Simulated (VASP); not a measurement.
Level of theory: PBEsol GGA, VASP's PBE PAW potentials (set 64) (plane waves; VASP). For the first row: Numerical set-up: 400 eV cut-off, 8×6×7 Γ-centred mesh, tetrahedra with Blöchl corrections, potentials Cu Sn_d.

```json
[
 {"system": "Cu3Sn (space group Pmmn)", "energy (eV/atom)": "-4.3135"},
 {"system": "Cu (fcc)", "energy (eV/atom)": "-4.3094"},
 {"system": "Sn (beta)", "energy (eV/atom)": "-4.2599"}
]
```

The references are the elements' solids at the same level; no temperature or zero-point terms are added.

### Question
What is the formation energy per atom of Cu3Sn?

### Answer
The references average (6×(-4.3094) + 2×(-4.2599))/8 = -4.2970 eV, so the formation energy is -4.3135 − (-4.2970) = -0.016 eV/atom.
